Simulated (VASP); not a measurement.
Level of theory: PBE GGA with D3 dispersion (Becke-Johnson damping), VASP's PBE PAW potentials (set 64) (plane waves; VASP 6.6.1).

Input for VASP

### INCAR
```
# general
SYSTEM  = WS2 monolayer
PREC    = Normal
ENCUT   = 400
LREAL   = F
LASPH   = T

# electronic loop
EDIFF   = 1E-5
NELM    = 100
NELMIN  = 4
ALGO    = Normal
LMAXMIX = 6   # l cut-off of mixed one-centre charges

# smearing
ISMEAR  = 0
SIGMA   = 0.05

# functional
GGA     = PE
IVDW    = 12

# ions
IBRION  = 2
NSW     = 50   # most ionic steps
ISIF    = 4   # ions and shape, fixed volume
EDIFFG  = -0.03

# output
LWAVE   = T
LCHARG  = F
```

File KPOINTS:
```
Automatic mesh
0
Gamma
12 12 1
0 0 0
```

File POSCAR:
```
WS2 monolayer
1
    3.1542731727     0.0000000000     0.0000000000
   -1.5771365864     2.7316806760     0.0000000000
    0.0000000000     0.0000000000    18.8427544097
W S
1 2
Direct
  0.6666670000   0.3333330000   0.5000000000
  0.3333330000   0.6666670000   0.5823310000
  0.3333330000   0.6666670000   0.4176690000
```

POTCAR, in this order: W_sv S (PBE.64 set). Program: vasp_std.

The run wrote:

File OSZICAR:
```
       N       E                     dE             d eps       ncg     rms          rms(c)
DAV:   1     0.166314267924E+03    0.16631E+03   -0.12751E+04   798   0.103E+03
DAV:   2    -0.124304621527E+02   -0.17874E+03   -0.17623E+03   851   0.261E+02
DAV:   3    -0.247927685557E+02   -0.12362E+02   -0.12320E+02   900   0.701E+01
DAV:   4    -0.249799580137E+02   -0.18719E+00   -0.18696E+00   916   0.980E+00
DAV:   5    -0.249851088299E+02   -0.51508E-02   -0.51490E-02   849   0.154E+00    0.280E+01
DAV:   6    -0.238186749031E+02    0.11664E+01   -0.69998E+00   769   0.195E+01    0.118E+01
DAV:   7    -0.237063448452E+02    0.11233E+00   -0.18974E+00   780   0.794E+00    0.487E+00
DAV:   8    -0.236447849671E+02    0.61560E-01   -0.36447E-01   767   0.442E+00    0.112E+00
DAV:   9    -0.236436828789E+02    0.11021E-02   -0.18588E-02   880   0.964E-01    0.621E-01
DAV:  10    -0.236422008402E+02    0.14820E-02   -0.79067E-03   772   0.683E-01    0.551E-02
DAV:  11    -0.236420597305E+02    0.14111E-03   -0.59955E-04   882   0.186E-01    0.639E-02
DAV:  12    -0.236420173257E+02    0.42405E-04   -0.75665E-05   845   0.512E-02    0.248E-02
DAV:  13    -0.236419744697E+02    0.42856E-04   -0.21638E-04   824   0.609E-02    0.161E-02
DAV:  14    -0.236420372789E+02   -0.62809E-04   -0.32237E-05   712   0.282E-02    0.146E-02
DAV:  15    -0.236421442368E+02   -0.10696E-03   -0.22346E-05   630   0.241E-02    0.142E-02
DAV:  16    -0.236421855959E+02   -0.41359E-04   -0.48107E-06   603   0.805E-03    0.451E-03
DAV:  17    -0.236422001079E+02   -0.14512E-04   -0.38961E-06   615   0.651E-03    0.468E-03
DAV:  18    -0.236422226992E+02   -0.22591E-04   -0.11184E-06   464   0.432E-03    0.210E-03
DAV:  19    -0.236422361121E+02   -0.13413E-04   -0.76041E-07   443   0.288E-03    0.261E-03
DAV:  20    -0.236422423453E+02   -0.62332E-05   -0.30841E-07   399   0.217E-03
   1 F= -.24581818E+02 E0= -.24581818E+02  d E =-.245818E+02
       N       E                     dE             d eps       ncg     rms          rms(c)
DAV:   1    -0.236775797792E+02   -0.35344E-01   -0.20588E+00   646   0.116E+01    0.134E+00
DAV:   2    -0.236588971682E+02    0.18683E-01   -0.22391E-01   833   0.290E+00    0.910E-01
DAV:   3    -0.236531410653E+02    0.57561E-02   -0.28627E-02   720   0.127E+00    0.527E-01
DAV:   4    -0.236505909922E+02    0.25501E-02   -0.62979E-03   853   0.495E-01    0.307E-01
DAV:   5    -0.236499612654E+02    0.62973E-03   -0.22229E-03   832   0.289E-01    0.756E-02
DAV:   6    -0.236498918687E+02    0.69397E-04   -0.27360E-04   797   0.110E-01    0.586E-02
DAV:   7    -0.236498318367E+02    0.60032E-04   -0.11284E-04   742   0.473E-02    0.162E-02
DAV:   8    -0.236498506852E+02   -0.18848E-04   -0.20314E-05   682   0.272E-02    0.104E-02
DAV:   9    -0.236499106838E+02   -0.59999E-04   -0.21327E-05   602   0.188E-02    0.124E-02
DAV:  10    -0.236499611447E+02   -0.50461E-04   -0.52672E-06   566   0.949E-03    0.374E-03
DAV:  11    -0.236499905516E+02   -0.29407E-04   -0.31390E-06   571   0.603E-03    0.387E-03
DAV:  12    -0.236499996529E+02   -0.91012E-05   -0.99331E-07   509   0.374E-03
   2 F= -.24590509E+02 E0= -.24590509E+02  d E =-.869026E-02
       N       E                     dE             d eps       ncg     rms          rms(c)
DAV:   1    -0.236570571332E+02   -0.70666E-02   -0.25494E-01   646   0.403E+00    0.483E-01
DAV:   2    -0.236548083482E+02    0.22488E-02   -0.25032E-02   834   0.984E-01    0.277E-01
DAV:   3    -0.236540729882E+02    0.73536E-03   -0.40779E-03   720   0.488E-01    0.196E-01
DAV:   4    -0.236537904341E+02    0.28255E-03   -0.63124E-04   873   0.160E-01    0.112E-01
DAV:   5    -0.236537264175E+02    0.64017E-04   -0.27481E-04   840   0.101E-01    0.268E-02
DAV:   6    -0.236537606142E+02   -0.34197E-04   -0.26563E-05   620   0.351E-02    0.208E-02
DAV:   7    -0.236538199829E+02   -0.59369E-04   -0.17941E-05   601   0.184E-02    0.650E-03
DAV:   8    -0.236538421092E+02   -0.22126E-04   -0.24363E-06   469   0.814E-03    0.605E-03
DAV:   9    -0.236538966355E+02   -0.54526E-04   -0.11325E-05   606   0.122E-02    0.462E-03
DAV:  10    -0.236539156906E+02   -0.19055E-04   -0.33103E-06   579   0.613E-03    0.110E-03
DAV:  11    -0.236539208401E+02   -0.51494E-05   -0.64688E-07   443   0.260E-03
   3 F= -.24594114E+02 E0= -.24594114E+02  d E =-.122955E-01
       N       E                     dE             d eps       ncg     rms          rms(c)
DAV:   1    -0.236613202278E+02   -0.74045E-02   -0.17658E-01   646   0.332E+00    0.466E-01
DAV:   2    -0.236589745680E+02    0.23457E-02   -0.19857E-02   718   0.942E-01    0.234E-01
DAV:   3    -0.236584400817E+02    0.53449E-03   -0.11440E-03   751   0.279E-01    0.102E-01
DAV:   4    -0.236581263564E+02    0.31373E-03   -0.73671E-04   852   0.160E-01    0.563E-02
DAV:   5    -0.236581390222E+02   -0.12666E-04   -0.39684E-05   749   0.468E-02    0.192E-02
DAV:   6    -0.236581421636E+02   -0.31414E-05   -0.23221E-05   458   0.333E-02
   4 F= -.24595395E+02 E0= -.24595395E+02  d E =-.128163E-02
       N       E                     dE             d eps       ncg     rms          rms(c)
DAV:   1    -0.236955420496E+02   -0.37403E-01   -0.15896E+00   646   0.997E+00    0.134E+00
DAV:   2    -0.236743127915E+02    0.21229E-01   -0.17501E-01   718   0.279E+00    0.688E-01
DAV:   3    -0.236697371490E+02    0.45756E-02   -0.10148E-02   714   0.828E-01    0.300E-01
DAV:   4    -0.236673516354E+02    0.23855E-02   -0.63272E-03   841   0.469E-01    0.159E-01
DAV:   5    -0.236674209745E+02   -0.69339E-04   -0.35514E-04   757   0.137E-01    0.568E-02
DAV:   6    -0.236674582097E+02   -0.37235E-04   -0.20203E-04   766   0.936E-02    0.257E-02
DAV:   7    -0.236676599892E+02   -0.20178E-03   -0.97957E-05   737   0.519E-02    0.113E-02
DAV:   8    -0.236678144044E+02   -0.15442E-03   -0.39804E-05   668   0.348E-02    0.748E-03
DAV:   9    -0.236679964088E+02   -0.18200E-03   -0.66707E-05   738   0.283E-02    0.545E-03
DAV:  10    -0.236680397500E+02   -0.43341E-04   -0.12753E-05   658   0.116E-02    0.181E-03
DAV:  11    -0.236680492364E+02   -0.94864E-05   -0.26242E-06   561   0.511E-03
   5 F= -.24596514E+02 E0= -.24596514E+02  d E =-.240052E-02
```

### OUTCAR
```
------------------------ aborting loop because EDIFF is reached ----------------------------------------
 Edisp (eV)   -0.92847
  FORCE on cell =-STRESS in cart. coord.  units (eV):
  Direction    XX          YY          ZZ          XY          YZ          ZX
  --------------------------------------------------------------------------------------
  Total      -0.18551    -0.18551    -0.05514     0.00000    -0.00000     0.00000
  in kB      -1.83066    -1.83066    -0.54412     0.00000    -0.00000     0.00000
  external pressure =       -1.40 kB  Pullay stress =        0.00 kB
  volume of cell :      162.36
      direct lattice vectors                 reciprocal lattice vectors
     3.164623384 -0.000000000 -0.000000000     0.315993368  0.182438857 -0.000000000
    -1.582311692  2.740644220  0.000000000     0.000000000  0.364877715 -0.000000000
     0.000000000  0.000000000 18.719701827     0.000000000 -0.000000000  0.053419654
 POSITION                                       TOTAL-FORCE (eV/Angst)
 -----------------------------------------------------------------------------------
      1.58231      0.91355      9.35985        -0.000000      0.000000      0.000000
     -0.00000      1.82710     10.93459         0.000000     -0.000000     -0.006439
     -0.00000      1.82710      7.78511         0.000000     -0.000000      0.006439
 -----------------------------------------------------------------------------------
    total drift:                               -0.000145      0.000084      0.000000
  FREE ENERGIE OF THE ION-ELECTRON SYSTEM (eV)
  ---------------------------------------------------
  free  energy   TOTEN  =       -24.5965142801 eV

  energy  without entropy=      -24.5965142801  energy(sigma->0) =      -24.59651428

 reached required accuracy - stopping structural energy minimisation
```
(Selected blocks of OUTCAR.)

**CONTCAR**
```
WS2 monolayer
   1.00000000000000
     3.1646233838906026   -0.0000000000024527   -0.0000000000000000
    -1.5823116919975895    2.7406442198823999    0.0000000000000000
     0.0000000000000000    0.0000000000000000   18.7197018267721802
  W               S
     1     2
Direct
     0.6666669999999968    0.3333330000000032    0.5000000000000000
     0.3333330000000032    0.6666669999999968    0.5841218536712848
     0.3333330000000032    0.6666669999999968    0.4158781463287151
```

The cell is a sheet with vacuum, built from WS2 (2H layered).
